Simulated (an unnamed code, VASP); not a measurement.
## Te2W in two plane-wave programs

Aim: how closely do two programs agree when they are given the same cell, functional and k mesh? The cell is taken from a series of runs on this material, whose earlier steps may have relaxed, scaled, displaced or heated it; both programs get it as it stands.

Program: the unnamed code. Level of theory: plane waves, with VASP 6.6.1 beside it; LDA. Results are calculated unless marked as measured.

## Step 1: Set-up

The cell holds 3 atoms: 1 W and 2 Te. Its edges and angles: a = 3.517 Å, b = 3.517 Å, c = 30.424 Å, α = 90.0°, β = 90.0°, γ = 120.0°. Vacuum lies along c.

Structure file:

```
W Te
1.0
     3.51682    0.00000    0.00000
    -1.75841    3.04565    0.00000
     0.00000    0.00000   30.42400
W Te
1 2
Direct
  0.00000 0.00000 0.32869
  0.33333 0.66667 0.38801
  0.66667 0.33333 0.26937
```

## Step 2: VASP: zone-centre phonons, LDA

Second derivatives magnify differences that forces hide, and they need a tight electronic threshold.

Lines of VASP's logs that name or quote its potential files are left out.

INCAR

```
SYSTEM = Te2W
PREC = Accurate
ENCUT = 600
EDIFF = 1E-08
NELM = 120
ISMEAR = 1
SIGMA = 0.2
LREAL = .FALSE.
ALGO = Normal
GGA = PW92
NBANDS = 15
LASPH = .TRUE.
LORBIT = 11
LWAVE = .FALSE.
LCHARG = .FALSE.
ISIF = 2
IBRION = 8
GGA_COMPAT = .FALSE.
NELMDL = -8
KPAR = 2
```

POSCAR

```
Te2W
1.0
    3.5168174320      0.0000000000      0.0000000000
   -1.7584087160      3.0456532366      0.0000000000
    0.0000000000      0.0000000000     30.4240000000
W Te
1 2
Direct
    0.0000000000      0.0000000000      0.3286878780
    0.3333333333      0.6666666667      0.3880086688
    0.6666666667      0.3333333333      0.2693670872
```

KPOINTS

```
Automatic mesh
0
Gamma
15 15 1
0 0 0
```

The projector-augmented-wave data sets are W and Te (LDA family, release 64).

Command:

```console
$ mpirun -np 2 vasp_std
```

Numbers of over 12 decimals in the logs are rounded to 6 here.

Output:

```text
[banner, memory and clock lines left out]
running    2 mpi-ranks, on    1 nodes
 distrk:  each k-point on    1 cores,    2 groups
 distr:  one band on    1 cores,    1 groups

 POSCAR found type information on POSCAR W Te
 POSCAR found :  2 types and       3 ions
|                                                                             |
|               ----> ADVICE to this user running VASP <----                  |
|                                                                             |
|     You enforced a specific xc type in the INCAR file but a different       |
|     [... a line on the potential file left out ...]
|     I HOPE YOU KNOW WHAT YOU ARE DOING!                                     |
|                                                                             |

 LDA part: xc-table for (Slater(with rela. corr.)+PW92), standard interpolation
 POSCAR, INCAR and KPOINTS ok, starting setup
 FFT: planning ... GRIDC
 FFT: planning ... GRID_SOFT
 FFT: planning ... GRID
 WAVECAR not read
 entering main loop
       N       E                     dE             d eps       ncg     rms          rms(c)
DAV:   1     0.123048610946E+03    0.12305E+03   -0.55650E+03   810   0.910E+02
DAV:   2    -0.693101796192E+01   -0.12998E+03   -0.12157E+03  1370   0.143E+02
DAV:   3    -0.216004155999E+02   -0.14669E+02   -0.14422E+02  1126   0.580E+01
DAV:   4    -0.220561610084E+02   -0.45575E+00   -0.45360E+00  1053   0.134E+01
DAV:   5    -0.220694652893E+02   -0.13304E-01   -0.13300E-01  1288   0.220E+00
DAV:   6    -0.220697023178E+02   -0.23703E-03   -0.23701E-03  1129   0.249E-01
DAV:   7    -0.220697078604E+02   -0.55426E-05   -0.55427E-05  1295   0.353E-02
DAV:   8    -0.220697079740E+02   -0.11356E-06   -0.11335E-06  1132   0.410E-03    0.191E+01
DAV:   9    -0.215464648781E+02    0.52324E+00   -0.15919E+00  1042   0.721E+00    0.879E+00
DAV:  10    -0.214919598171E+02    0.54505E-01   -0.15577E+00  1013   0.738E+00    0.395E+00
DAV:  11    -0.213303961452E+02    0.16156E+00   -0.32500E-01   964   0.398E+00    0.889E-01
DAV:  12    -0.213300375123E+02    0.35863E-03   -0.64786E-02  1055   0.147E+00    0.384E-01
DAV:  13    -0.213285103924E+02    0.15271E-02   -0.57454E-03  1041   0.523E-01    0.167E-01
DAV:  14    -0.213286987337E+02   -0.18834E-03   -0.50321E-04  1041   0.156E-01    0.171E-01
[...]
DAV:  23    -0.213296366961E+02   -0.23246E-05   -0.37531E-08  1034   0.140E-03    0.170E-03
DAV:  24    -0.213296410062E+02   -0.43102E-05   -0.18912E-07   950   0.205E-03    0.125E-03
DAV:  25    -0.213296416037E+02   -0.59745E-06   -0.23950E-08   929   0.685E-04    0.109E-03
DAV:  26    -0.213296427420E+02   -0.11384E-05   -0.13511E-08   806   0.429E-04    0.466E-04
DAV:  27    -0.213296427988E+02   -0.56711E-07   -0.14242E-09   846   0.289E-04    0.305E-04
DAV:  28    -0.213296431469E+02   -0.34810E-06   -0.95819E-09   725   0.489E-04    0.278E-04
DAV:  29    -0.213296431959E+02   -0.49009E-07   -0.11479E-10   804   0.247E-04    0.261E-04
DAV:  30    -0.213296431991E+02   -0.32285E-08    0.77373E-10   699   0.687E-05
   1 F= -.21329643E+02 E0= -.21330103E+02  d E =0.137982E-02
 Linear response reoptimize wavefunctions to high precision
DAV:   1    -0.213296432170E+02   -0.17914E-07    0.66112E-10   657   0.863E-05
DAV:   2    -0.213296432170E+02    0.81855E-11    0.90890E-10   734   0.361E-05
 Linear response DOF=           4
 Linear response progress:
  Degree of freedom:   1/  4
       N       E                     dE             d eps       ncg     rms          rms(c)
RMM:   1    -0.119184242165E+00   -0.11918E+00   -0.97474E-02  3160   0.172E+00
RMM:   2    -0.117192320588E+00    0.19919E-02   -0.25969E-03  2954   0.260E-01    0.105E-01
RMM:   3    -0.116964840576E+00    0.22748E-03   -0.15866E-04  3104   0.679E-02    0.593E-02
RMM:   4    -0.116966428668E+00   -0.15881E-05   -0.16378E-04  3047   0.731E-02    0.795E-03
RMM:   5    -0.116986723147E+00   -0.20294E-04   -0.26284E-06  3357   0.106E-02    0.288E-03
RMM:   6    -0.116991991423E+00   -0.52683E-05   -0.19831E-07  3364   0.252E-03    0.103E-03
RMM:   7    -0.116992142856E+00   -0.15143E-06   -0.13891E-08  3374   0.969E-04    0.393E-04
RMM:   8    -0.116991264293E+00    0.87856E-06    0.85939E-08  3540   0.289E-04    0.140E-04
RMM:   9    -0.116990979088E+00    0.28521E-06    0.96764E-09  3492   0.106E-04    0.435E-05
RMM:  10    -0.116990982429E+00   -0.33406E-08    0.91909E-09  3609   0.352E-05    0.111E-05
 first order change of Fermi-energy   0.35605E-03
 force on displaced ion       1 direction 1 :  -8.397   0.000   0.000
 Linear response progress:
  Degree of freedom:   2/  4
       N       E                     dE             d eps       ncg     rms          rms(c)
RMM:   1    -0.161811218612E+00   -0.16181E+00   -0.13400E-01  1498   0.187E+00
RMM:   2    -0.153000431709E+00    0.88108E-02   -0.46634E-03  1250   0.384E-01    0.175E-01
RMM:   3    -0.152534098135E+00    0.46633E-03   -0.47868E-04  1363   0.114E-01    0.976E-02
RMM:   4    -0.152560245585E+00   -0.26147E-04   -0.21945E-04  1323   0.818E-02    0.309E-02
RMM:   5    -0.152649634064E+00   -0.89388E-04   -0.27541E-05  1344   0.279E-02    0.115E-02
RMM:   6    -0.152702650057E+00   -0.53016E-04   -0.16989E-06  1400   0.828E-03    0.337E-03
RMM:   7    -0.152700228076E+00    0.24220E-05   -0.26835E-07  1388   0.293E-03    0.129E-03
RMM:   8    -0.152699056874E+00    0.11712E-05   -0.26341E-08  1429   0.955E-04    0.728E-04
RMM:   9    -0.152697330446E+00    0.17264E-05   -0.27038E-08  1410   0.575E-04    0.104E-04
RMM:  10    -0.152697185928E+00    0.14452E-06   -0.11332E-08  1463   0.182E-04    0.587E-05
RMM:  11    -0.152697264693E+00   -0.78765E-07   -0.23338E-08  1462   0.997E-05    0.356E-05
RMM:  12    -0.152697259518E+00    0.51744E-08   -0.59458E-08  1524   0.128E-04    0.257E-05
 first order change of Fermi-energy  -0.31722E-02
 force on displaced ion       1 direction 3 :  -0.000   0.000 -18.697
 Linear response progress:
  Degree of freedom:   3/  4
       N       E                     dE             d eps       ncg     rms          rms(c)
RMM:   1    -0.389309108905E-01   -0.38931E-01    0.20847E-02  8056   0.105E+00
RMM:   2    -0.385294408055E-01    0.40147E-03   -0.15001E-03  5610   0.257E-01    0.719E-02
RMM:   3    -0.385320883244E-01   -0.26475E-05   -0.95548E-05  5638   0.586E-02    0.417E-02
RMM:   4    -0.385364194006E-01   -0.43311E-05   -0.19256E-05  5777   0.232E-02    0.139E-02
RMM:   5    -0.385362972935E-01    0.12211E-06   -0.19099E-06  6056   0.702E-03    0.259E-03
RMM:   6    -0.385262603700E-01    0.10037E-04   -0.20232E-07  5875   0.340E-03    0.604E-04
RMM:   7    -0.385258819114E-01    0.37846E-06   -0.59480E-08  6256   0.609E-04    0.472E-04
RMM:   8    -0.385256801277E-01    0.20178E-06    0.39850E-09  6228   0.204E-04    0.186E-04
RMM:   9    -0.385256112462E-01    0.68882E-07    0.27055E-08  6063   0.887E-05    0.543E-05
RMM:  10    -0.385255747358E-01    0.36510E-07    0.11015E-08  6431   0.270E-05    0.190E-05
RMM:  11    -0.385255635533E-01    0.11182E-07   -0.18467E-09  6222   0.817E-06    0.897E-06
RMM:  12    -0.385255562066E-01    0.73467E-08   -0.44523E-09  5869   0.392E-06    0.136E-06
 first order change of Fermi-energy   0.14763E-03
 force on displaced ion       2 direction 1 :  -5.431   0.002   0.002
 Linear response progress:
  Degree of freedom:   4/  4
       N       E                     dE             d eps       ncg     rms          rms(c)
RMM:   1    -0.888051221889E-01   -0.88805E-01    0.55355E-02  1907   0.117E+00
RMM:   2    -0.878761486137E-01    0.92897E-03   -0.28320E-03  1314   0.326E-01    0.197E-01
RMM:   3    -0.877039628731E-01    0.17219E-03   -0.75595E-04  1348   0.143E-01    0.173E-01
RMM:   4    -0.876488809508E-01    0.55082E-04   -0.22350E-04  1340   0.669E-02    0.900E-02
RMM:   5    -0.876279979743E-01    0.20883E-04   -0.63904E-05  1355   0.441E-02    0.174E-02
RMM:   6    -0.876246223201E-01    0.33757E-05   -0.32219E-06  1447   0.102E-02    0.840E-03
RMM:   7    -0.876207279335E-01    0.38944E-05   -0.14539E-06  1386   0.605E-03    0.275E-03
RMM:   8    -0.876217788357E-01   -0.10509E-05   -0.91268E-08  1437   0.132E-03    0.155E-03
RMM:   9    -0.876231952052E-01   -0.14164E-05    0.15008E-08  1415   0.863E-04    0.614E-04
RMM:  10    -0.876246811956E-01   -0.14860E-05    0.10337E-07  1415   0.371E-04    0.217E-04
RMM:  11    -0.876259161032E-01   -0.12349E-05   -0.19651E-07  1415   0.256E-04    0.767E-05
RMM:  12    -0.876273052950E-01   -0.13892E-05   -0.35483E-07  1430   0.306E-04    0.965E-05
RMM:  13    -0.876279045804E-01   -0.59929E-06   -0.44664E-07  1539   0.213E-04    0.368E-05
RMM:  14    -0.876279937721E-01   -0.89192E-07   -0.20914E-07  1512   0.753E-05    0.186E-05
RMM:  15    -0.876280149392E-01   -0.21167E-07   -0.21274E-07  1499   0.931E-05    0.139E-05
RMM:  16    -0.876280257790E-01   -0.10840E-07   -0.14698E-07  1532   0.390E-05    0.147E-05
RMM:  17    -0.876280529105E-01   -0.27131E-07    0.50772E-09  1546   0.359E-05    0.723E-06
RMM:  18    -0.876280561453E-01   -0.32348E-08   -0.10180E-08  1363   0.804E-06    0.282E-06
 first order change of Fermi-energy  -0.22071E+00
 force on displaced ion       2 direction 3 :  -0.000  -0.000 -11.162
 Linear response finished
```

Hardware: 2 MPI ranks of AMD EPYC 9R45 (Zen 5), shared host.

From OUTCAR (step 2):

```text
ion  position               nearest neighbor table
   1  0.000  0.000  0.329-   3 2.72   2 2.72   3 2.72   2 2.72   3 2.72   2 2.72
   2  0.333  0.667  0.388-   1 2.72   1 2.72   1 2.72
   3  0.667  0.333  0.269-   1 2.72   1 2.72   1 2.72

  LATTYP: Found a hexagonal cell.
 ALAT       =     3.5168174320
 C/A-ratio  =     8.6510035247

 Subroutine GETGRP returns: Found 12 space group operations
 (whereof  6 operations were pure point group operations)

The static configuration has the point symmetry C_3v.
 The point group associated with its full space group is D_3d.

 Found     27 irreducible k-points:

   k-points           NKPTS =     27   k-points in BZ     NKDIM =     27   number of bands    NBANDS=     15

   dimension x,y,z NGX =    28 NGY =   28 NGZ =  250
   dimension x,y,z NGXF=    56 NGYF=   56 NGZF=  500

   ENCUT  =  600.0 eV  44.10 Ry    6.64 a.u.   7.02  7.02 60.76*2*pi/ulx,y,z

   NELECT =      18.0000    total number of electrons

 k-points in reciprocal lattice and weights: Automatic mesh
   0.00000000  0.00000000  0.00000000       0.004
   0.06666667  0.00000000  0.00000000       0.027
   0.13333333  0.00000000  0.00000000       0.027
   0.20000000 -0.00000000  0.00000000       0.027
   0.26666667  0.00000000  0.00000000       0.027
   0.33333333  0.00000000  0.00000000       0.027
   0.40000000 -0.00000000  0.00000000       0.027
   0.46666667  0.00000000  0.00000000       0.027
   0.06666667  0.06666667  0.00000000       0.027
[...]
0.33333333  0.26666667  0.00000000       0.053
   0.33333333  0.33333333  0.00000000       0.009

 average (electrostatic) potential at core
       1 -48.0977       2 -97.1968       3 -97.1968

  Total       -1.6934001     -1.6934001     -0.0802944     -0.0000000      0.0000000     -0.0000000
  in kB       -8.3257541     -8.3257541     -0.3947747     -0.0000000      0.0000000     -0.0000000
  external PRESSURE =      -5.6820943 kB  Pullay stress =       0.0000000 kB

  energy-cutoff  :      600.00
  volume of cell :      325.87
      direct lattice vectors                 reciprocal lattice vectors
     3.516817432  0.000000000  0.000000000     0.284347999  0.164168394  0.000000000
    -1.758408716  3.045653237  0.000000000     0.000000000  0.328336788  0.000000000
     0.000000000  0.000000000 30.424000000     0.000000000  0.000000000  0.032868788

 POSITION                                       TOTAL-FORCE (eV/Angst)
 -----------------------------------------------------------------------------------
      0.00000      0.00000     10.00000        -0.000000      0.000000      0.000000
     -0.00000      2.03044     11.80478        -0.000000     -0.000000     -0.020751
      1.75841      1.01522      8.19522         0.000000      0.000000      0.020751
 -----------------------------------------------------------------------------------
    total drift:                                0.000000     -0.000000      0.000000

 Eigenvectors and eigenvalues of the dynamical matrix
 ----------------------------------------------------

   1 f  =    6.537973 THz    41.079298 2PiTHz  218.083314 cm-1    27.038873 meV
             X         Y         Z           dx          dy          dz
      0.000000  0.000000 10.000000    -0.000000   -0.000000   -0.762548
     -0.000000  2.030435 11.804776    -0.000000    0.000000    0.457450
      1.758409  1.015218  8.195224     0.000000    0.000000    0.457450

   2 f  =    4.986774 THz    31.332828 2PiTHz  166.340889 cm-1    20.623632 meV
             X         Y         Z           dx          dy          dz
      0.000000  0.000000 10.000000    -0.000000   -0.000000    0.000000
     -0.000000  2.030435 11.804776    -0.000000    0.000000    0.707107
      1.758409  1.015218  8.195224     0.000000    0.000000   -0.707107

   3 f  =    4.383156 THz    27.540183 2PiTHz  146.206353 cm-1    18.127269 meV
             X         Y         Z           dx          dy          dz
      0.000000  0.000000 10.000000     0.000002    0.762227   -0.000000
     -0.000000  2.030435 11.804776    -0.000001   -0.457717    0.000000
      1.758409  1.015218  8.195224    -0.000001   -0.457717   -0.000000

   4 f  =    4.383156 THz    27.540183 2PiTHz  146.206353 cm-1    18.127269 meV
             X         Y         Z           dx          dy          dz
      0.000000  0.000000 10.000000    -0.762227    0.000002    0.000000
     -0.000000  2.030435 11.804776     0.457717   -0.000001    0.000000
      1.758409  1.015218  8.195224     0.457717   -0.000001    0.000000

   5 f  =    3.571472 THz    22.440223 2PiTHz  119.131495 cm-1    14.770416 meV
             X         Y         Z           dx          dy          dz
      0.000000  0.000000 10.000000     0.000000    0.000000    0.000000
     -0.000000  2.030435 11.804776    -0.000001   -0.707107   -0.000000
      1.758409  1.015218  8.195224     0.000001    0.707107    0.000000

   6 f  =    3.571472 THz    22.440223 2PiTHz  119.131495 cm-1    14.770416 meV
             X         Y         Z           dx          dy          dz
      0.000000  0.000000 10.000000     0.000000    0.000000   -0.000000
     -0.000000  2.030435 11.804776     0.707107   -0.000001   -0.000000
      1.758409  1.015218  8.195224    -0.707107    0.000001   -0.000000

   7 f/i=    0.001180 THz     0.007413 2PiTHz    0.039353 cm-1     0.004879 meV
             X         Y         Z           dx          dy          dz
      0.000000  0.000000 10.000000    -0.031609    0.646538    0.000000
     -0.000000  2.030435 11.804776    -0.026319    0.538333    0.000000
      1.758409  1.015218  8.195224    -0.026319    0.538333    0.000000

   8 f/i=    0.001180 THz     0.007413 2PiTHz    0.039353 cm-1     0.004879 meV
             X         Y         Z           dx          dy          dz
      0.000000  0.000000 10.000000    -0.646538   -0.031609   -0.000000
     -0.000000  2.030435 11.804776    -0.538333   -0.026319   -0.000000
      1.758409  1.015218  8.195224    -0.538333   -0.026319   -0.000000

   9 f/i=    0.001489 THz     0.009356 2PiTHz    0.049669 cm-1     0.006158 meV
             X         Y         Z           dx          dy          dz
      0.000000  0.000000 10.000000     0.000000    0.000000   -0.646931
     -0.000000  2.030435 11.804776     0.000000    0.000000   -0.539203
      1.758409  1.015218  8.195224     0.000000    0.000000   -0.539203

 ELASTIC MODULI CONTR FROM IONIC RELAXATION (kBar)
 Direction    XX          YY          ZZ          XY          YZ          ZX
 --------------------------------------------------------------------------------
 XX        -139.7051    -85.7657   -216.6310      0.0000     75.5753     -0.0000
 YY         -85.7657   -139.7051   -216.6310     -0.0000    -75.5753      0.0000
 ZZ        -216.6310   -216.6310   -416.2754     -0.0000     -0.0000      0.0000
 XY           0.0000     -0.0000     -0.0000    -26.9697     -0.0000     68.9895
 YZ          75.5753    -75.5753     -0.0000     -0.0000   -211.7796      0.0000
 ZX          -0.0000      0.0000      0.0000     68.9895      0.0000   -176.4777
 --------------------------------------------------------------------------------
```

[end of part 1 of 2]

[Lines on the potential files, build, host, timing and source positions are cut from VASP's logs without a mark.]

[Logs are printed without paths, hosts, clocks, repeated set-up lines and the standing remarks that a program may print on its own settings, such as how far it seeks lower states.]

[Hosts, paths, dates, database ids (printed as entryN), source tags and the programs' standing remarks are cut or masked in the printed files.]

[VASP runs that did not converge can be left out without a line of their own.]
